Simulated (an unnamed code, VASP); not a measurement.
## ZrN (ZrN strained to the junction's net) in two plane-wave programs

One calculation is typed for both programs; each brings its own data sets. How far apart do they land? The cell is generated by rule, not measured, and may not be a known phase. The structure shown is the end of the unnamed-code relaxation below.

Main program and level: unnamed code; plane waves, with VASP 6.6.1 beside it; PBE with D3(BJ).

### 1. The starting structure

It takes space group R-3m (No. 166, trigonal). The conventional cell has a = 3.170 Å, b = 3.170 Å, c = 8.009 Å, α = 90.00°, β = 90.00°, γ = 120.00°. Zr has 6 N at 2.27 Å nearest. Nearest to N lie 6 Zr at 2.27 Å. Farther neighbours and most contacts between anions are not listed.

Structure file:

```cif
data_structure
_symmetry_space_group_name_H-M 'R-3m:H'
_symmetry_Int_Tables_number 166
_cell_length_a 3.1700
_cell_length_b 3.1700
_cell_length_c 8.0088
_cell_angle_alpha 90.000
_cell_angle_beta 90.000
_cell_angle_gamma 120.000
_cell_volume 69.70
loop_
_atom_site_label
_atom_site_type_symbol
_atom_site_symmetry_multiplicity
_atom_site_Wyckoff_symbol
_atom_site_fract_x
_atom_site_fract_y
_atom_site_fract_z
_atom_site_occupancy
Zr1 Zr 3 a 0.00000 0.00000 0.00000 1
N1 N 3 b 0.33333 0.66667 0.16667 1
```

### 2. The unnamed code: relaxation, PBE with D3(BJ)

The unnamed code runs on its default PAW (the set named soft_2) files.

This run makes the geometry at which the two programs are then compared.

Input file input.yaml:

```yaml
crystal:
  lattice:
    - [3.17, 0.0, 0.0]
    - [-1.585, 2.74530053, 0.0]
    - [0.0, 0.0, 8.109219576]
  atoms:
    - { symbol: Zr, position: [0.0, 0.0, 0.0] }
    - { symbol: "N", position: [0.3333333333, 0.6666666667, 0.1666666667] }
    - { symbol: Zr, position: [0.6666666667, 0.3333333333, 0.3333333333] }
    - { symbol: "N", position: [0.0, 0.0, 0.5] }
    - { symbol: Zr, position: [0.3333333333, 0.6666666667, 0.6666666667] }
    - { symbol: "N", position: [0.6666666667, 0.3333333333, 0.8333333333] }
kpoints:
  mp_grid: { grid: [12, 12, 4] }
scf:
  occupations: { method: fermi_dirac, width: 0.1 }
  max_iter: 150
hamiltonian:
  xc: pbe
  dispersion: d3bj
relax:
  f_tol: 0.01
  max_steps: 40
  cell: { fix: [a, b, angles] }
```

On the command line:

```
dft run input.yaml --threads 8 --pin off --max-ram 24576MiB --backend cpu --events-out ev --progress --plain --runs-dir out
```

Numbers of over 12 decimals in the logs are rounded to 6 here.

The program printed:

```text
Engine: dft, aarch64-unknown-linux-gnu
Pseudopotentials: kind: paw
Pseudopotential: Zr, paw, valence charge 12, recommended cutoff 420 eV (normal), Zr.paw
Pseudopotential: N, paw, valence charge 5, recommended cutoff 420 eV (normal), N.paw
Functional definition: PBE
  parameter kappa = 0.804
  parameter beta = 0.066725
  exchange = pbe_x(kappa = kappa, mu = beta*pi^2/3)
  correlation = pbe_c(beta = beta)
Crystal: 6 atoms, lattice volume = 70.571 Å³
Basis set: ecut = 420 eV, 1395 PW (Γ), exchange–correlation on 48×48×120 points (8 copies of the dense FFT grid, shifted against one another)
Bands: 32, of which v1, the nominal top of the filled ones, is band 26 counted from 1 (25 counted from 0)
Symmetry: 36 space group operations
Space group: R-3m (ITA 166), of the structure as read, at distance tolerance 4.1e-5 Å
k-points: 69 of 576
Non-local potential: Zr, projectors of the file, l = 0: 3, l = 1: 2, l = 2: 2, l = 3: 2
Non-local potential: N, projectors of the file, l = 0: 2, l = 1: 2, l = 2: 1
PAW form: soft (Blöchl's): semilocal exchange-correlation on the pseudo side does not see the compensation charge
PAW one-centre angular grid: Zr, 590 points (default); XC on 64 Gauss nodes
PAW one-centre angular grid: N, 110 points (default); XC on 64 Gauss nodes
Initial density: superposition of atomic densities (neutral atoms: chi_scale 0, normalization atom), corrected by the library's trained network
Initial wavefunctions: pseudopotential atomic-orbital guess
Functional: x = pbe(κ = 0.804, μ = 0.219515), c = pbe(β = 0.066725)
SCF iter   1: F=—  HF=-13716.466334 eV  |F-HF|=—  |Δ(HF+E_count)|=         —  Δρ=1.53e-3  dr2=1.56e-3  ethr=1.77e-3  ⟨swp⟩=4.7  Hψ=8506  notcnv=0
preconditioner: auto → Kerker (q_TF=auto, 2.585 Å⁻¹)  [metal: Δε(μ)=0.009 eV  Ē_g=17.516 eV  σ=0.100 eV  W_gap=0.02  n_scr=24 (ndim 8)  ℏωp=29.7 eV  f_vac=0.000  D(μ)=1.87/eV (n_scr^D=4)]
SCF iter   2: F=—  HF=-13716.464536 eV  |F-HF|=—  |Δ(HF+E_count)|=   1.80e-3  Δρ=6.09e-4  dr2=1.52e-4  ethr=3.06e-6  ⟨swp⟩=2.0  Hψ=4487  notcnv=0
SCF iter   3: F=—  HF=-13716.464599 eV  |F-HF|=—  |Δ(HF+E_count)|=   6.25e-5  Δρ=2.74e-4  dr2=3.66e-5  ethr=2.98e-7  ⟨swp⟩=2.1  Hψ=2901  notcnv=0
SCF iter   4: F=—  HF=-13716.464625 eV  |F-HF|=—  |Δ(HF+E_count)|=   2.66e-5  Δρ=4.33e-5  dr2=1.07e-6  ethr=7.18e-8  ⟨swp⟩=3.0  Hψ=4175  notcnv=0
SCF iter   5: F=—  HF=-13716.464625 eV  |F-HF|=—  |Δ(HF+E_count)|=   3.89e-8  Δρ=1.37e-5  dr2=1.27e-7  ethr=2.09e-9  ⟨swp⟩=2.0  Hψ=3102  notcnv=0
SCF iter   6: F=-13716.464625 eV  HF=-13716.464625 eV  |F-HF|=5.95e-10  |Δ(HF+E_count)|=   2.17e-8  Δρ=2.97e-6  dr2=3.66e-9  ethr=1.96e-10  ⟨swp⟩=4.0  Hψ=6825  notcnv=0
SCF 1 converged in 6 iterations: F = -13716.464625 eV  dr2 = 3.66e-9
  greatest PAW one-centre occupation: 0.996 electrons in one spin orbital (limit 2), on the Zr atom at site 4 (counted from 0), in its partial waves of l = 0
relax step   1: F+E_penalty+E_count = -13716.46462528 eV  Δ(F+E_penalty+E_count) = +0.000e0 eV  max|allowed force component| = 2.958e-27 eV/Å  Δτ_max = 0.0000 Å  P = +1.914 GPa  Ω = 70.571 Å³  fix = [a, b, alpha, beta, gamma]  reactions: a +5.656, b +5.656 GPa  (6 SCF iters, dr2 threshold 1.00e-7 eV, accepted)
[...]
relax step   3: F+E_penalty+E_count = -13716.48168078 eV  Δ(F+E_penalty+E_count) = -1.019e-2 eV  max|allowed force component| = 1.359e-27 eV/Å  Δτ_max = 0.0000 Å  P = +5.300 GPa  Ω = 69.725 Å³  energy of the carried Pulay correction = +1.942e-3 eV  fix = [a, b, alpha, beta, gamma]  reactions: a +8.006, b +8.006 GPa  (5 SCF iters, dr2 threshold 6.00e-7 eV, accepted)
[...]
relax step   4: F+E_penalty+E_count = -13716.48172587 eV  Δ(F+E_penalty+E_count) = -4.509e-5 eV  max|allowed force component| = 6.641e-27 eV/Å  Δτ_max = 0.0000 Å  P = +5.369 GPa  Ω = 69.708 Å³  energy of the carried Pulay correction = +1.981e-3 eV  fix = [a, b, alpha, beta, gamma]  reactions: a +8.055, b +8.055 GPa  (3 SCF iters, dr2 threshold 3.22e-8 eV, accepted)
[...]
relax step   5: F+E_penalty+E_count = -13716.47990404 eV  Δ(F+E_penalty+E_count) = +1.822e-3 eV  max|allowed force component| = 8.266e-29 eV/Å  Δτ_max = 0.0000 Å  P = +5.331 GPa  Ω = 69.708 Å³  fix = [a, b, alpha, beta, gamma]  reactions: a +8.032, b +8.032 GPa  stress off target by 7.29e-2 GPa on what of the cell is left free  SCF on the basis re-selected at this cell (its energy is not comparable with the rows above)  (5 SCF iters)
[...]
relax step   6: F+E_penalty+E_count = -13716.47993259 eV  Δ(F+E_penalty+E_count) = -2.855e-5 eV  max|allowed force component| = 2.512e-27 eV/Å  Δτ_max = 0.0000 Å  P = +5.376 GPa  Ω = 69.697 Å³  energy of the carried Pulay correction = +2.604e-5 eV  fix = [a, b, alpha, beta, gamma]  reactions: a +8.064, b +8.064 GPa  (3 SCF iters, dr2 threshold 1.33e-8 eV, accepted)
[...]
relax step   7: F+E_penalty+E_count = -13716.47989592 eV  Δ(F+E_penalty+E_count) = +3.667e-5 eV  max|allowed force component| = 1.951e-28 eV/Å  Δτ_max = 0.0000 Å  P = +5.376 GPa  Ω = 69.697 Å³  fix = [a, b, alpha, beta, gamma]  reactions: a +8.064, b +8.064 GPa  stress off target by 4.49e-4 GPa on what of the cell is left free  SCF on the basis re-selected at this cell (its energy is not comparable with the rows above)  (4 SCF iters)
basis re-selected at this cell: Δ(F+E_penalty+E_count) = +3.667e-5 eV, ΔP = -0.000 GPa vs the last step (what re-selecting the basis moved, of the pressure what is left beyond the Pulay correction that the steps carried, after the strain that the cell walked since its last selection, with what the two solves' SCF thresholds leave and, on support functions, any second-order correction that the steps lacked; it is no m [...]
SCF converged after 4 iterations
Free energy (F): -13716.479896 eV
Harris-Foulkes:  -13716.479896 eV  (|F-HF|=0.00e0)
Internal energy: -13716.419384 eV  (E = F + TS)
E sigma→0 (E₀):  -13716.449640 eV
Entropy (-TS):   -0.060512 eV (-10.085 meV/atom)
Fermi energy:    18.347743 eV
--- Per-component energies (eV) ---
  E_band       = -42.960096
  E_kinetic    = 1411.068079
  E_local      = -1805.107696  (includes V_loc(G=0)·N_el)
  E_nonlocal   = 369.882792
  E_hartree    = 546.199750
  E_xc         = -675.314644
  E_vxc        = -815.624444  (∫ρ·V_xc dr)
  E_paw        = -9241.897983  (= ΣΔE_a)
  E_vpaw       = -295.578662  (= ΣTr[D̂ρ^β])
  E_aug_tail   = 0.000349  (compensation charges beyond the density's cutoff)
  E_ewald      = -4318.593775
  E_disp       = -2.656256  (pairwise vdW)
  E_smearing   = -0.060512  (= −TS)
  E_closure    = 0.000000  (closes the sum)
  Σ components = -13716.479896   (vs F -13716.479896, Δ=0.00e0)
--- Forces (eV/Å), atoms counted from 1 ---
  atom   1  Zr     0.00000000     0.00000000     0.00000000
  atom   2  N      0.00000000     0.00000000     0.00000000
  atom   3  Zr    -0.00000000     0.00000000     0.00000000
  atom   4  N      0.00000000     0.00000000     0.00000000
  atom   5  Zr     0.00000000    -0.00000000     0.00000000
  atom   6  N      0.00000000    -0.00000000    -0.00000000
  max |Σ_I F_I| component: 1.00e-28 eV/Å
--- Stress (GPa, compression-positive) ---
        8.064314       0.000000       0.000000
        0.000000       8.064314      -0.000000
       -0.000000      -0.000000      -0.000449
  P = ⅓ Tr σ = 5.3761 GPa (53.761 kbar)
--- Relaxed structure (5 steps of the walk, 5 accepted, 2 SCFs on fresh bases) ---
  F+E_penalty+E_count = -13716.47989592 eV   max|allowed force component| = 1.951e-28 eV/Å   (the final SCF, on the basis selected at the relaxed cell)
  cell:  # Å, volume = 69.6971 Å³
    - [3.170000, 0, 0]
    - [-1.585000, 2.745301, 0]
    - [0, 0, 8.008764]
  atoms:
    - { symbol: Zr, position: [0, 0, 0] }
    - { symbol: N, position: [0.333333, 0.666667, 0.166667] }
    - { symbol: Zr, position: [0.666667, 0.333333, 0.333333] }
    - { symbol: N, position: [0, 0, 0.500000] }
    - { symbol: Zr, position: [0.333333, 0.666667, 0.666667] }
    - { symbol: N, position: [0.666667, 0.333333, 0.833333] }
```

Run time: 5.2 s. Hardware: 8 threads of Arm Neoverse V2, shared host; peak memory 0.53 GiB.

Reading the cycles: dr2 is the Hartree energy of the density residual (eV), the measure of convergence; HF is the Harris–Foulkes estimate of the energy, which meets the free energy F at convergence.

### 3. VASP: single point, PBE with D3(BJ)

The same cell, functional, mesh and smearing now go to VASP, with its own data sets.

Lines of VASP's logs that name or quote its potential files are left out.

Input file INCAR:

```
SYSTEM = ZrN
PREC = Accurate
ENCUT = 600
EDIFF = 1E-06
NELM = 120
ISMEAR = -1
SIGMA = 0.1
LREAL = .FALSE.
ALGO = Normal
GGA = PE
IVDW = 12
NBANDS = 31
LASPH = .TRUE.
LORBIT = 11
LWAVE = .FALSE.
LCHARG = .FALSE.
ISIF = 2
GGA_COMPAT = .FALSE.
KPAR = 2
```

Input file POSCAR:

```
ZrN
1.0
    3.1700000000      0.0000000000      0.0000000000
   -1.5850000000      2.7453005300      0.0000000000
    0.0000000000      0.0000000000      8.0087640649
Zr N
3 3
Direct
    0.0000000000      0.0000000000      0.0000000000
    0.6666666667      0.3333333333      0.3333333333
    0.3333333333      0.6666666667      0.6666666667
    0.3333333333      0.6666666667      0.1666666667
    0.0000000000      0.0000000000      0.5000000000
    0.6666666667      0.3333333333      0.8333333333
```

Input file KPOINTS:

```
Automatic mesh
0
Gamma
12 12 4
0 0 0
```

The projector-augmented-wave data sets are Zr_sv and N (PBE family, release 64).

On the command line:

```
mpirun -np 2 vasp_std
```

The program printed:

```text
[banner, memory and clock lines left out]
running    2 mpi-ranks, on    1 nodes
 distrk:  each k-point on    1 cores,    2 groups
 distr:  one band on    1 cores,    1 groups

 POSCAR found type information on POSCAR ZrN
 POSCAR found :  2 types and       6 ions
 LDA part: xc-table for (Slater+PW92), standard interpolation
 POSCAR, INCAR and KPOINTS ok, starting setup
 FFT: planning ... GRIDC
 FFT: planning ... GRID_SOFT
 FFT: planning ... GRID
 WAVECAR not read
 entering main loop
       N       E                     dE             d eps       ncg     rms          rms(c)
DAV:   1     0.549831524742E+03    0.54983E+03   -0.30910E+04  4278   0.189E+03
DAV:   2    -0.243030497312E+02   -0.57413E+03   -0.55977E+03  5111   0.507E+02
DAV:   3    -0.690647500458E+02   -0.44762E+02   -0.44369E+02  6710   0.127E+02
DAV:   4    -0.713040900168E+02   -0.22393E+01   -0.22368E+01  6354   0.239E+01
DAV:   5    -0.713551667799E+02   -0.51077E-01   -0.51066E-01  5966   0.364E+00    0.406E+01
DAV:   6    -0.610200228363E+02    0.10335E+02   -0.63027E+01  4933   0.408E+01    0.175E+01
DAV:   7    -0.610251316452E+02   -0.51088E-02   -0.55214E+00  6769   0.107E+01    0.987E+00
DAV:   8    -0.610128100507E+02    0.12322E-01   -0.30646E-01  5067   0.372E+00    0.100E+00
DAV:   9    -0.610017234617E+02    0.11087E-01   -0.13496E-01  5801   0.153E+00    0.683E-01
DAV:  10    -0.610010225686E+02    0.70089E-03   -0.16771E-02  5421   0.869E-01    0.177E-01
DAV:  11    -0.610011015055E+02   -0.78937E-04   -0.63890E-04  6543   0.191E-01    0.401E-02
DAV:  12    -0.610010785969E+02    0.22909E-04   -0.54196E-05  5798   0.447E-02    0.172E-02
DAV:  13    -0.610010785369E+02    0.60048E-07   -0.37168E-06  4507   0.135E-02
   1 F= -.63656544E+02 E0= -.63626303E+02  d E =-.604816E-01
```

Parts of OUTCAR (step 3):

```text
ion  position               nearest neighbor table
   1  0.000  0.000  0.000-   4 2.27   6 2.27   6 2.27   4 2.27   6 2.27   4 2.27   2 3.24   3 3.24
                             3 3.24   2 3.24   2 3.24   3 3.24
   2  0.667  0.333  0.333-   4 2.27   4 2.27   4 2.27   5 2.27   5 2.27   5 2.27   1 3.24   1 3.24
                             1 3.24   3 3.24   3 3.24   3 3.24
   3  0.333  0.667  0.667-   6 2.27   6 2.27   6 2.27   5 2.27   5 2.27   5 2.27   1 3.24   1 3.24
                             1 3.24   2 3.24   2 3.24   2 3.24
   4  0.333  0.667  0.167-   2 2.27   2 2.27   2 2.27   1 2.27   1 2.27   1 2.27
   5  0.000  0.000  0.500-   2 2.27   3 2.27   2 2.27   3 2.27   2 2.27   3 2.27
   6  0.667  0.333  0.833-   3 2.27   3 2.27   3 2.27   1 2.27   1 2.27   1 2.27

  LATTYP: Found a hexagonal cell.
 ALAT       =     3.1700000000
 C/A-ratio  =     2.5264239952

 Subroutine GETGRP returns: Found 12 space group operations
 (whereof 12 operations were pure point group operations)

The static configuration has the point symmetry D_3d.

 Found     69 irreducible k-points:

   k-points           NKPTS =     69   k-points in BZ     NKDIM =     69   number of bands    NBANDS=     31

   dimension x,y,z NGX =    28 NGY =   28 NGZ =   64
   dimension x,y,z NGXF=    56 NGYF=   56 NGZF=  128

   ENCUT  =  600.0 eV  44.10 Ry    6.64 a.u.   6.33  6.33 16.00*2*pi/ulx,y,z

   NELECT =      51.0000    total number of electrons

 k-points in reciprocal lattice and weights: Automatic mesh
   0.00000000  0.00000000  0.00000000       0.002
   0.08333333  0.00000000  0.00000000       0.010
   0.16666667  0.00000000  0.00000000       0.010
   0.25000000  0.00000000  0.00000000       0.010
   0.33333333 -0.00000000  0.00000000       0.010
   0.41666667  0.00000000  0.00000000       0.010
   0.50000000  0.00000000  0.00000000       0.005
   0.08333333  0.08333333  0.00000000       0.010
   0.16666667  0.08333333  0.00000000       0.021
[...]
0.33333333  0.25000000  0.50000000       0.021
   0.33333333  0.33333333  0.50000000       0.003

 average (electrostatic) potential at core
       1 -71.7047       2 -71.7047       3 -71.7047       4 -57.0988       5 -57.0988
       6 -57.0988

 E-fermi :  12.4206

 k-point     1 :       0.0000    0.0000    0.0000
  band No.  band energies     occupation
    ...
     23       9.7960      2.00000
     24       9.7960      2.00000
     25      11.7295      1.99801
     26      12.1666      1.85390
     27      12.1666      1.85390
     28      13.8934      0.00000
     29      13.8934      0.00000
     30      14.1291      0.00000
     31      14.1292      0.00000

 k-point     2 :       0.0833    0.0000    0.0000
  band No.  band energies     occupation
    ...
     23       9.3565      2.00000
     24       9.5178      2.00000
     25      11.8713      1.99180
     26      12.2799      1.60671
     27      12.4513      0.84774
     28      13.0831      0.00265
     29      13.6734      0.00001
     30      14.1264      0.00000
     31      14.4265      0.00000

 k-point     3 :       0.1667    0.0000    0.0000
  band No.  band energies     occupation
    ...
     22       7.9212      2.00000
     23       8.6497      2.00000
     24       8.9409      2.00000
     25      11.9328      1.98490
     26      11.9745      1.97717
     27      12.8198      0.03627
     28      13.1338      0.00160
     29      13.8331      0.00000
     30      14.0817      0.00000
     31      15.2002      0.00000

 Edisp (eV)   -2.65547

  Total       3.58538     3.58538     0.08138     0.00000     0.00000     0.00000
  in kB      82.41982    82.41982     1.87082     0.00000     0.00000     0.00000
  external pressure =       55.57 kB  Pullay stress =        0.00 kB

  energy-cutoff  :      600.00
  volume of cell :       69.70
      direct lattice vectors                 reciprocal lattice vectors
     3.170000000  0.000000000  0.000000000     0.315457413  0.182129422  0.000000000
    -1.585000000  2.745300530  0.000000000     0.000000000  0.364258845  0.000000000
     0.000000000  0.000000000  8.008764065     0.000000000  0.000000000  0.124863211

 POSITION                                       TOTAL-FORCE (eV/Angst)
 -----------------------------------------------------------------------------------
      0.00000      0.00000      0.00000         0.000000     -0.000000     -0.000000
      1.58500      0.91510      2.66959        -0.000000     -0.000000     -0.000000
     -0.00000      1.83020      5.33918        -0.000000      0.000000     -0.000000
     -0.00000      1.83020      1.33479        -0.000000      0.000000      0.000000
      0.00000      0.00000      4.00438         0.000000     -0.000000     -0.000000
      1.58500      0.91510      6.67397         0.000000     -0.000000     -0.000000
 -----------------------------------------------------------------------------------
    total drift:                               -0.000000      0.000000      0.000000

  FREE ENERGIE OF THE ION-ELECTRON SYSTEM (eV)
  ---------------------------------------------------
  free  energy   TOTEN  =       -63.6565442696 eV

  energy  without entropy=      -63.5960626814  energy(sigma->0) =      -63.62630348

 total charge
# of ion       s       p       d       tot
------------------------------------------
    1        2.168   6.042   1.720   9.930
    2        2.168   6.042   1.720   9.930
    3        2.168   6.042   1.720   9.930
    4        1.243   2.490   0.000   3.733
    5        1.243   2.490   0.000   3.733
    6        1.243   2.490   0.000   3.733
--------------------------------------------------
tot         10.231  25.596   5.161  40.988

[... 3 further parts left out ...]
```

This run has no spin polarisation. Its electron count is odd, so without a moment it is a metal by construction.

### 4. Differences

Known differences besides the potentials themselves: the cutoff is 420 eV in the unnamed code and 600 eV in VASP; the unnamed code's pressure holds a Pulay correction, VASP's none. Total energies have different zeros and are not compared.

Both answers:

```
      quantity  unnamed  VASP  difference
pressure (GPa)    5.38  5.56       -0.18
```

### 5. Results

- difference in pressure (single point, PBE with D3(BJ)): -0.18 GPa

What this shows: The difference in pressure is -0.18 GPa (single point, PBE with D3(BJ)), within the 1 GPa picked in this series as the mark of a large difference. How closely two codes agree says nothing of how well the functional describes the real material.

[Lines on the potential files, build, host, timing and source positions are cut from VASP's logs without a mark.]

[Logs are printed without paths, hosts, clocks, repeated set-up lines and the standing remarks that a program may print on its own settings, such as how far it seeks lower states.]

[Hosts, paths, dates, database ids (printed as entryN), source tags and the programs' standing remarks are cut or masked in the printed files.]

[VASP runs that did not converge can be left out without a line of their own.]
